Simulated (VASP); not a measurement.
Calculation: LDA (Ceperley-Alder, Perdew-Zunger), VASP's LDA PAW potentials (set 64) (plane waves; VASP).

VASP input:

POSCAR:
```
Ag2O
1
    4.5929140771     0.0000000000     0.0000000000
    0.0000000000     4.5929140771     0.0000000000
    0.0000000000     0.0000000000     4.5929140771
Ag O
4 2
Direct
  0.7500000000   0.2500000000   0.7500000000
  0.2500000000   0.7500000000   0.7500000000
  0.7500000000   0.7500000000   0.2500000000
  0.2500000000   0.2500000000   0.2500000000
  0.0000000000   0.0000000000   0.0000000000
  0.5000000000   0.5000000000   0.5000000000
```

INCAR:
```
NELM  =  100   # most electronic steps
PREC  =  Accurate
LASPH  =  .TRUE.   # aspherical one-centre terms
SYSTEM  =  Ag2O
ISMEAR  =  0
ENCUT  =  520
ALGO  =  Normal   # blocked Davidson
LCHARG  =  .FALSE.
LREAL  =  .FALSE.
LMAXMIX  =  4   # l cut-off of mixed one-centre charges
ISIF  =  2   # forces and stress, cell fixed
EDIFF  =  1E-7   # SCF stop (eV)
LWAVE  =  .FALSE.
SIGMA  =  0.05
```

### KPOINTS
```
K-points
0
gamma
  5 5 5
```

POTCAR, in this order: Ag O (LDA.64 set). Program: vasp_std.

Output of the run:

OSZICAR:
```
       N       E                     dE             d eps       ncg     rms          rms(c)
DAV:   1     0.399036548016E+03    0.39904E+03   -0.29399E+04   660   0.167E+03
DAV:   2    -0.681173044420E+01   -0.40585E+03   -0.39461E+03   719   0.376E+02
DAV:   3    -0.303654950364E+02   -0.23554E+02   -0.23283E+02   763   0.889E+01
DAV:   4    -0.306712100601E+02   -0.30572E+00   -0.30512E+00   685   0.108E+01
DAV:   5    -0.306738441496E+02   -0.26341E-02   -0.26333E-02   795   0.995E-01    0.262E+01
DAV:   6    -0.269249537602E+02    0.37489E+01   -0.23213E+01   815   0.378E+01    0.151E+01
DAV:   7    -0.266912382529E+02    0.23372E+00   -0.21204E+00   713   0.124E+01    0.108E+01
DAV:   8    -0.267579853455E+02   -0.66747E-01   -0.12663E+00   710   0.600E+00    0.398E+00
DAV:   9    -0.266511237275E+02    0.10686E+00   -0.30890E-01   841   0.358E+00    0.112E+00
DAV:  10    -0.266480569748E+02    0.30668E-02   -0.44468E-02   668   0.119E+00    0.177E-01
DAV:  11    -0.266481026791E+02   -0.45704E-04   -0.46480E-04   742   0.136E-01    0.137E-01
DAV:  12    -0.266481029859E+02   -0.30675E-06   -0.49976E-05   717   0.555E-02    0.720E-02
DAV:  13    -0.266480787084E+02    0.24278E-04   -0.76787E-05   964   0.705E-02    0.101E-02
DAV:  14    -0.266480796373E+02   -0.92888E-06   -0.96647E-06   670   0.190E-02    0.958E-03
DAV:  15    -0.266480795234E+02    0.11387E-06   -0.30781E-07   574   0.346E-03    0.288E-03
DAV:  16    -0.266480795213E+02    0.20727E-08   -0.21731E-08   344   0.927E-04
   1 F= -.26648080E+02 E0= -.26648062E+02  d E =-.346447E-04
```

OUTCAR:
```
------------------------ aborting loop because EDIFF is reached ----------------------------------------
  FORCE on cell =-STRESS in cart. coord.  units (eV):
  Direction    XX          YY          ZZ          XY          YZ          ZX
  --------------------------------------------------------------------------------------
  Total        2.0114607      2.0114607      2.0114607     -0.0000000      0.0000000     -0.0000000
  in kB       33.2626744     33.2626744     33.2626744     -0.0000000      0.0000000     -0.0000000
  external PRESSURE =      33.2626744 kB  Pullay stress =       0.0000000 kB
  volume of cell :       96.89
      direct lattice vectors                 reciprocal lattice vectors
     4.592914077  0.000000000  0.000000000     0.217726694  0.000000000  0.000000000
     0.000000000  4.592914077  0.000000000     0.000000000  0.217726694  0.000000000
     0.000000000  0.000000000  4.592914077     0.000000000  0.000000000  0.217726694
  FREE ENERGIE OF THE ION-ELECTRON SYSTEM (eV)
  ---------------------------------------------------
  free  energy   TOTEN  =       -26.6480795213 eV

  energy  without entropy=      -26.6480448766  energy(sigma->0) =      -26.64806220
```
(Selected blocks of OUTCAR.)

The compound is Ag2O in the cuprite structure. This cell is one point of a volume scan, at 0.97 of the reference volume.
